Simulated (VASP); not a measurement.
# Cu4SeS: structure and properties in VASP

Wanted: the relaxed cell of Cu4SeS and its properties. The steps: rough relaxation of the start cell, relaxing cell and atoms (PBE + D4), density, ELF and potential (PBE + D4), band structure (PBE + D4), total and projected DOS (PBE + D4), band structure (PBE + D4 + SOC) and elastic tensor by finite strains (PBE + D4). The cell is invented: it takes the structure of a Materials Project entry for Cu2Se (space group 44 there), with some of its atoms replaced by other elements, volume scaled by an estimate. It may not be a known or stable phase. The atoms of the start are displaced at random from the sites of a C2 cell.

Method: PBE with D4; plane waves and PAW (Se, Cu, S), in the first sound run; inputs show where later runs differ, in VASP 6.6.1.

## (1) Set-up

Before any relaxation, the start is as follows. The structure is triclinic, space group P1 (No. 1). The conventional cell has a = 4.014 Å, b = 4.251 Å, c = 7.030 Å, α = 79.07°, β = 73.41°, γ = 61.82°. Nearest to Se lie 6 Cu at 2.37 to 2.45 Å. Nearest to Cu lie 2 Se at 2.38 to 2.42 Å and 1 S at 2.44 Å and 1 Cu at 2.61 Å. Cu has 2 S at 2.35 to 2.46 Å and 1 Se at 2.44 Å nearest. Nearest to Cu lie 2 Se at 2.37 to 2.45 Å and 1 S at 2.44 Å. Cu has 2 S at 2.38 to 2.42 Å and 1 Se at 2.43 Å and 1 Cu at 2.61 Å nearest. S has 6 Cu at 2.35 to 2.46 Å nearest. It derives from Cu2Se. it takes the structure of a Materials Project entry for Cu2Se (space group 44 there), with some of its atoms replaced by other elements, volume scaled by an estimate. Farther neighbours and most contacts between anions are not listed.

## (2) Rough relaxation of the start cell

The start is only an estimate, so a cheap relaxation brings it near a minimum before any careful run. PBE, the usual starting point, adds the gradient of the density. A dispersion term adds the long-range attraction that semilocal functionals lack. D4 lets the coefficients depend on atomic charges too.

Input file INCAR:

```
SYSTEM = Cu4SeS
PREC = Normal
ENCUT = 400
EDIFF = 1E-05
NELM = 60
ISMEAR = 0
SIGMA = 0.05
LREAL = .FALSE.
ALGO = Fast
GGA = PE
IVDW = 13
NBANDS = 34
LASPH = .TRUE.
LORBIT = 11
LWAVE = .FALSE.
LCHARG = .FALSE.
KPAR = 2
IBRION = 2
NSW = 40
ISIF = 3
EDIFFG = -0.04
```

Input file POSCAR:

```
Cu4SeS
1.0
    3.7470090000     -2.0072400000      0.0000000000
    3.7470090000      2.0072400000      0.0000000000
   -3.3107410000      0.0000000000      6.7230420000
Se Cu S
1 4 1
Direct
    0.4762290000      0.5232470000      0.5002690000
    0.9640160000      0.7361420000      0.6459760000
    0.4700010000      0.2381640000      0.1465970000
    0.2571650000      0.0331650000      0.3517540000
    0.7543410000      0.5398830000      0.8532850000
    0.9723940000      0.0238000000     -0.0015600000
```

Input file KPOINTS:

```
Automatic mesh
0
Gamma
5 5 3
0 0 0
```

The projector-augmented-wave data sets are Se, Cu and S (PBE family, release 64).

Run with:

```console
$ mpirun -np 2 vasp_std
```

Output:

```text
[banner, memory and clock lines left out]
running    2 mpi-ranks, on    1 nodes
 distrk:  each k-point on    1 cores,    2 groups
 distr:  one band on    1 cores,    1 groups

 POSCAR found type information on POSCAR SeCuS
 POSCAR found :  3 types and       6 ions
 LDA part: xc-table for (Slater+PW92), standard interpolation
 POSCAR, INCAR and KPOINTS ok, starting setup
 FFT: planning ... GRIDC
 FFT: planning ... GRID_SOFT
 FFT: planning ... GRID
 WAVECAR not read
 entering main loop
       N       E                     dE             d eps       ncg     rms          rms(c)
DAV:   1     0.433114172770E+03    0.43311E+03   -0.20897E+04  2584   0.190E+03
DAV:   2     0.223850461329E+02   -0.41073E+03   -0.40191E+03  2584   0.397E+02
DAV:   3    -0.229752680402E+02   -0.45360E+02   -0.44097E+02  3432   0.168E+02
DAV:   4    -0.252482370883E+02   -0.22730E+01   -0.22509E+01  4080   0.397E+01
DAV:   5    -0.252760119072E+02   -0.27775E-01   -0.27746E-01  4072   0.536E+00    0.158E+01
RMM:   6    -0.242857315767E+02    0.99028E+00   -0.39126E+01  2588   0.817E+01    0.101E+01
RMM:   7    -0.225910232329E+02    0.16947E+01   -0.10606E+01  2598   0.468E+01    0.346E+00
RMM:   8    -0.226522317858E+02   -0.61209E-01   -0.90363E-01  3007   0.845E+00    0.124E+00
RMM:   9    -0.226708079731E+02   -0.18576E-01   -0.39516E-01  3117   0.407E+00    0.767E-01
RMM:  10    -0.226686185926E+02    0.21894E-02   -0.75948E-02  3001   0.237E+00    0.603E-01
RMM:  11    -0.226687351943E+02   -0.11660E-03   -0.28365E-02  3226   0.101E+00    0.286E-01
RMM:  12    -0.226683657692E+02    0.36943E-03   -0.42952E-03  2775   0.633E-01    0.516E-02
RMM:  13    -0.226685509700E+02   -0.18520E-03   -0.18019E-03  3153   0.226E-01    0.206E-02
RMM:  14    -0.226685769038E+02   -0.25934E-04   -0.28140E-04  2810   0.936E-02    0.162E-02
RMM:  15    -0.226685798332E+02   -0.29293E-05   -0.22829E-05  1610   0.449E-02
   1 F= -.25195729E+02 E0= -.25195729E+02  d E =-.251957E+02
 curvature:   0.00 expect dE= 0.000E+00 dE for cont linesearch  0.000E+00
 trial: gam= 0.00000 g(F)=  0.549E-01 g(S)=  0.449E+00 ort = 0.000E+00 (trialstep = 0.100E+01)
 search vector abs. value=  0.504E+00
 bond charge predicted
       N       E                     dE             d eps       ncg     rms          rms(c)
DAV:   1    -0.358213338838E+02   -0.13153E+02   -0.19287E+02  2720   0.211E+02    0.352E+01
RMM:   2    -0.330373910658E+02    0.27839E+01   -0.21798E+02  2587   0.210E+02    0.196E+01
RMM:   3    -0.224535131532E+02    0.10584E+02   -0.70168E+01  2654   0.111E+02    0.358E+00
RMM:   4    -0.225175368315E+02   -0.64024E-01   -0.41352E+00  2851   0.244E+01    0.320E+00
RMM:   5    -0.225965879523E+02   -0.79051E-01   -0.13779E+00  2770   0.101E+01    0.171E+00
RMM:   6    -0.225962975201E+02    0.29043E-03   -0.55178E-01  2957   0.689E+00    0.896E-01
RMM:   7    -0.225886621427E+02    0.76354E-02   -0.20851E-01  2669   0.501E+00    0.488E-01
RMM:   8    -0.225964924672E+02   -0.78303E-02   -0.10966E-01  3293   0.235E+00    0.280E-01
RMM:   9    -0.225973092401E+02   -0.81677E-03   -0.12927E-02  3487   0.559E-01    0.244E-01
RMM:  10    -0.225975668524E+02   -0.25761E-03   -0.11088E-03  3370   0.176E-01    0.267E-01
RMM:  11    -0.225969293693E+02    0.63748E-03   -0.15233E-03  2882   0.300E-01    0.200E-01
RMM:  12    -0.225966004350E+02    0.32893E-03   -0.15368E-03  3036   0.324E-01    0.100E-01
RMM:  13    -0.225965937258E+02    0.67092E-05   -0.22744E-04  2515   0.831E-02    0.991E-02
RMM:  14    -0.225964960236E+02    0.97702E-04   -0.10208E-04  2305   0.127E-01    0.678E-02
RMM:  15    -0.225964221267E+02    0.73897E-04   -0.61793E-04  3342   0.253E-01    0.192E-02
RMM:  16    -0.225964212302E+02    0.89649E-06   -0.17663E-05  1671   0.354E-02
   2 F= -.25391872E+02 E0= -.25391872E+02  d E =-.196143E+00
[... from here on, the cycles between the ionic steps are left out ...]
   3 F= -.25404651E+02 E0= -.25404651E+02  d E =-.208922E+00
   4 F= -.25452854E+02 E0= -.25452854E+02  d E =-.482037E-01
   5 F= -.25477932E+02 E0= -.25477932E+02  d E =-.732817E-01
   6 F= -.25487231E+02 E0= -.25487231E+02  d E =-.929879E-02
   7 F= -.25487902E+02 E0= -.25487902E+02  d E =-.996976E-02
   8 F= -.25494315E+02 E0= -.25494315E+02  d E =-.641293E-02
   9 F= -.25494940E+02 E0= -.25494940E+02  d E =-.703761E-02
  10 F= -.25499797E+02 E0= -.25499797E+02  d E =-.485697E-02
  11 F= -.25501266E+02 E0= -.25501266E+02  d E =-.632656E-02
  12 F= -.25504885E+02 E0= -.25504885E+02  d E =-.361879E-02
  13 F= -.25504924E+02 E0= -.25504924E+02  d E =-.365825E-02
  14 F= -.25507446E+02 E0= -.25507446E+02  d E =-.252130E-02
  15 F= -.25510145E+02 E0= -.25510145E+02  d E =-.522098E-02
  16 F= -.25511705E+02 E0= -.25511705E+02  d E =-.678055E-02
  17 F= -.25513338E+02 E0= -.25513338E+02  d E =-.163311E-02
  18 F= -.25513789E+02 E0= -.25513789E+02  d E =-.208423E-02
  19 F= -.25513764E+02 E0= -.25513764E+02  d E =-.205951E-02
  20 F= -.25513789E+02 E0= -.25513789E+02  d E =-.208379E-02
  21 F= -.25513778E+02 E0= -.25513778E+02  d E =-.207272E-02
  22 F= -.25513784E+02 E0= -.25513784E+02  d E =-.207908E-02
 curvature:  -0.02 expect dE=-0.179E-04 dE for cont linesearch -0.880E-06
 ZBRENT: accuracy reached
 trial: gam=-0.06514 g(F)=  0.806E-03 g(S)=  0.111E-03 ort = 0.639E-03 (trialstep = 0.129E+01)
 search vector abs. value=  0.872E-03
 bond charge predicted
       N       E                     dE             d eps       ncg     rms          rms(c)
DAV:   1    -0.227666192965E+02   -0.13149E-02   -0.32211E-01  2668   0.332E+00    0.173E-01
RMM:   2    -0.227668019943E+02   -0.18270E-03   -0.62183E-03  2893   0.872E-01    0.901E-02
RMM:   3    -0.227669069057E+02   -0.10491E-03   -0.26420E-03  3222   0.458E-01    0.663E-02
RMM:   4    -0.227668679879E+02    0.38918E-04   -0.54074E-04  2586   0.249E-01    0.271E-02
RMM:   5    -0.227668891952E+02   -0.21207E-04   -0.34649E-04  2719   0.138E-01    0.176E-02
RMM:   6    -0.227668867770E+02    0.24182E-05   -0.29989E-05  1810   0.581E-02
  23 F= -.25514657E+02 E0= -.25514657E+02  d E =-.872564E-03
 trial-energy change:   -0.000873  1 .order   -0.000774   -0.001126   -0.000422
 step:   1.6555(harm=  2.0566)  dis= 0.00518  next Energy=   -25.514720 (dE=-0.936E-03)
 reached required accuracy - stopping structural energy minimisation
```

Wall time 7.9 min (2 MPI ranks of Intel Xeon Platinum 8488C (Sapphire Rapids), shared host); peak memory 0.42 GiB.

The logs omit lines about the potential files and the build; timing stands in the text.

From OUTCAR (step 2):

```text
ion  position               nearest neighbor table
   1  0.476  0.523  0.500-   4 2.37   2 2.38   2 2.42   5 2.43   3 2.44   4 2.45
   2  0.964  0.736  0.646-   1 2.38   1 2.42   6 2.44   5 2.61
   3  0.470  0.238  0.147-   6 2.35   1 2.44   6 2.46   4 2.63
   4  0.257  0.033  0.352-   1 2.37   6 2.44   1 2.45   3 2.63
   5  0.754  0.540  0.853-   6 2.38   6 2.42   1 2.43   2 2.61
   6  0.972  0.024  0.998-   3 2.35   5 2.38   5 2.42   2 2.44   4 2.44   3 2.46

  LATTYP: Found a base centered monoclinic cell.
 ALAT       =     7.4940180000
 B/A-ratio  =     0.5356912674
 C/A-ratio  =     0.9999999459
 COS(beta)  =    -0.4417845246

 Subroutine GETGRP returns: Found  1 space group operations
 (whereof  1 operations were pure point group operations)

The static configuration has the point symmetry C_1 .

 Found     38 irreducible k-points:

   k-points           NKPTS =     38   k-points in BZ     NKDIM =     38   number of bands    NBANDS=     34

   dimension x,y,z NGX =    24 NGY =   24 NGZ =   40
   dimension x,y,z NGXF=    48 NGYF=   48 NGZF=   80

   ENCUT  =  400.0 eV  29.40 Ry    5.42 a.u.   6.93  6.93 12.22*2*pi/ulx,y,z

   NELECT =      56.0000    total number of electrons

 k-points in reciprocal lattice and weights: Automatic mesh
   0.00000000  0.00000000  0.00000000       0.013
   0.20000000  0.00000000 -0.00000000       0.027
  -0.00000000 -0.20000000  0.00000000       0.027
   0.40000000  0.00000000 -0.00000000       0.027
   0.00000000 -0.40000000  0.00000000       0.027
   0.20000000  0.20000000 -0.00000000       0.027
   0.40000000  0.20000000 -0.00000000       0.027
  -0.20000000 -0.40000000  0.00000000       0.027
  -0.40000000  0.20000000  0.00000000       0.027
[...]
0.40000000  0.20000000 -0.33333333       0.027
  -0.20000000 -0.20000000  0.33333333       0.027

 average (electrostatic) potential at core
       1 -52.7649       2 -64.8499       3 -65.0581       4 -64.8497       5 -65.0565
       6 -86.4797

 E-fermi :   6.5289

 k-point     1 :       0.0000    0.0000    0.0000
  band No.  band energies     occupation
    ...
     24       4.9476      2.00000
     25       5.1091      2.00000
     26       5.7657      2.00000
     27       5.9368      2.00000
     28       6.2079      2.00000
     29       6.9130      0.00000
     30       7.6314      0.00000
     31      10.2093      0.00000
     32      11.2554      0.00000
     33      11.4792      0.00000
    ...

 k-point     2 :       0.2000    0.0000   -0.0000
  band No.  band energies     occupation
    ...
     24       4.5875      2.00000
     25       4.6791      2.00000
     26       5.3101      2.00000
     27       5.6628      2.00000
     28       6.1321      2.00000
     29       7.6136      0.00000
     30       8.5773      0.00000
     31       9.5197      0.00000
     32      10.2210      0.00000
     33      11.0299      0.00000
    ...

 k-point     3 :      -0.0000   -0.2000    0.0000
  band No.  band energies     occupation
    ...
     24       4.5834      2.00000
     25       4.6785      2.00000
     26       5.3112      2.00000
     27       5.6644      2.00000
     28       6.1310      2.00000
     29       7.6125      0.00000
     30       8.5844      0.00000
     31       9.5252      0.00000
     32      10.2151      0.00000
     33      11.0313      0.00000
    ...

  DFT-D4 for vdW energy calculation

  Edisp (eV):   -2.74777

  Total       0.19221     0.17503     0.08966    -0.00190     0.00341    -0.01089
  in kB       3.32000     3.02329     1.54865    -0.03284     0.05885    -0.18804
  external pressure =        2.63 kB  Pullay stress =        0.00 kB

  energy-cutoff  :      400.00
  volume of cell :       92.76
      direct lattice vectors                 reciprocal lattice vectors
     3.654757106 -1.926569095 -0.062956863     0.138079762 -0.259386252  0.069468638
     3.655968332  1.929506402 -0.062298628     0.137870239  0.259275869  0.069402430
    -3.340579324 -0.000502132  6.638047962     0.002603506 -0.000026757  0.151956902

 POSITION                                       TOTAL-FORCE (eV/Angst)
 -----------------------------------------------------------------------------------
      1.97778      0.05602      3.25160         0.004022     -0.010523      0.010789
      4.12936     -0.46038      4.32781         0.011697     -0.009641     -0.002708
      2.02983     -0.45528      0.85925        -0.011208      0.010163     -0.027297
     -0.16885     -0.46723      2.17859        -0.011516     -0.006089     -0.007474
      1.93232     -0.45978      5.64446         0.010171      0.020813      0.027372
      0.30904     -1.67628      6.57139        -0.003166     -0.004723     -0.000683
 -----------------------------------------------------------------------------------
    total drift:                                0.006741     -0.003522      0.003948

  FREE ENERGIE OF THE ION-ELECTRON SYSTEM (eV)
  ---------------------------------------------------
  free  energy   TOTEN  =       -25.5146566165 eV

  energy  without entropy=      -25.5146566165  energy(sigma->0) =      -25.51465662

 reached required accuracy - stopping structural energy minimisation

 total charge
# of ion       s       p       d       tot
------------------------------------------
    1        1.436   2.381   0.086   3.902
    2        0.380   0.325   9.272   9.977
    3        0.387   0.354   9.264  10.005
    4        0.380   0.325   9.272   9.977
    5        0.387   0.354   9.264  10.005
    6        1.309   2.383   0.000   3.692
--------------------------------------------------
tot          4.278   6.123  37.157  47.559

[... 3 further parts left out ...]
```

CONTCAR:

```
Cu4SeS
   1.00000000000000
     3.6547571059861239   -1.9265690952362953   -0.0629568630619455
     3.6559683320533356    1.9295064022364119   -0.0622986281762770
    -3.3405793242401787   -0.0005021323856218    6.6380479618828163
  Se              Cu              S
     1     4     1
Direct
     0.4844462243410708    0.5128709333239855    0.4992511860237318
     0.9902439255169440    0.7503112087799381    0.6684043153584210
     0.4580624413584580    0.2214435938038175    0.1358652497423212
     0.2492229055324534    0.0067781389831766    0.3306246577229143
     0.7781883586965000    0.5389378051097411    0.8627584254607310
     0.9339821445545798    0.0640593199993389    0.9994171656918822
```

The gap is read on the k-mesh alone, so it is an upper bound where the band edges lie off the mesh. This relaxation is a rough one on cheap settings, only to bring the start near its minimum. After so large a change of volume the plane waves of the start cell no longer fit, so the final stress carries a basis-set error.

Relaxation path (22 of 23):

```
step  energy less that of the first step (eV)  largest force (eV/Å)  pressure (GPa)  volume (Å³)
   1                                   0.0000                0.5960           -6.80       101.13
   2                                  -0.1961                0.5713            2.57        91.01
   3                                  -0.2089                0.5876            0.76        92.82
   4                                  -0.2571                0.3315            0.85        92.57
   5                                  -0.2822                0.2713            1.03        92.26
   6                                  -0.2915                0.1320           -1.03        93.81
   7                                  -0.2922                0.1359           -0.75        93.44
   8                                  -0.2986                0.1189           -0.17        92.89
   9                                  -0.2992                0.1690            0.07        92.62
  10                                  -0.3041                0.1351            0.42        92.38
  11                                  -0.3055                0.1216            0.45        92.21
  13                                  -0.3092                0.0963           -0.46        93.28
  14                                  -0.3117                0.0863           -0.56        93.29
  15                                  -0.3144                0.0702           -0.51        93.30
  16                                  -0.3160                0.1151           -0.52        93.34
  17                                  -0.3176                0.0729            0.43        92.41
  18                                  -0.3181                0.0693            0.31        92.68
  19                                  -0.3180                0.0697           -0.02        92.78
  20                                  -0.3181                0.0688            0.25        92.72
  21                                  -0.3180                0.0690           -0.09        92.75
  22                                  -0.3181                0.0685           -0.02        92.74
  23                                  -0.3189                0.0359            0.26        92.76
```

```
     cell as run  before   after  change
           a (Å)   4.251   4.132  -2.8 %
           b (Å)   4.251   4.134  -2.7 %
           c (Å)   7.494   7.431  -0.8 %
           α (°)  112.92  114.27  +1.2 %
           β (°)  112.92  114.28  +1.2 %
           γ (°)   56.36   55.61  -1.3 %
volume (Å³/atom)   16.85   15.46  -8.3 %
```

The atoms that moved most (Å, as changes of fractional coordinates times the final cell):

| atom | dx | dy | dz | length |
| --- | --- | --- | --- | --- |
| Cu2 | 0.073 | -0.023 | 0.146 | 0.165 |
| Cu4 | -0.055 | -0.036 | -0.138 | 0.153 |
| S6 | 0.004 | 0.152 | 0.006 | 0.152 |
| Cu3 | -0.069 | -0.009 | -0.069 | 0.098 |
| Cu5 | 0.052 | -0.048 | 0.061 | 0.094 |
| Se1 | -0.005 | -0.036 | -0.007 | 0.037 |

Final coordinates:

```
Se Cu S
1.0
     3.65476   -1.92657   -0.06296
     3.65597    1.92951   -0.06230
    -3.34058   -0.00050    6.63805
Se Cu S
1 4 1
Direct
  0.48445 0.51287 0.49925
  0.99024 0.75031 0.66840
  0.45806 0.22144 0.13587
  0.24922 0.00678 0.33062
  0.77819 0.53894 0.86276
  0.93398 0.06406 0.99942
```

A gap read on the k-mesh alone can miss the band edges.

Numbers from this step:

- electrons: 56
- bands: 34
- irreducible k-points: 38
- symmetry operations: 1
- free energy (TOTEN): -25.51 eV
- Fermi energy: 6.529 eV
- pressure: 0.2631 GPa
- metallic: no
- valence top at k: -0.2, 0.2, 0
- conduction bottom at k: 0, 0, 0
- least direct gap at k: 0, 0, 0
- SCF cycles over all ionic steps: 193
- gap on the k-mesh: 0.6068 eV
- least direct gap on the k-mesh: 0.7051 eV

It ends with a largest force of 0.036 eV/Å and a pressure of 0.26 GPa.

(Part 1 of 5 ends here.)

[Lines on the potential files, build, host, timing and source positions are cut from VASP's logs without a mark.]

[Logs are printed without paths, hosts, clocks, repeated set-up lines and the standing remarks that a program may print on its own settings, such as how far it seeks lower states.]

[Hosts, paths, dates, database ids (printed as entryN), source tags and the programs' standing remarks are cut or masked in the printed files.]

[A measured line is paired with the nearest computed mode of its activity, which favours agreement.]

[In band tables of VASP the shares of atoms and orbitals are scaled to a sum of 1 inside the atoms' spheres.]
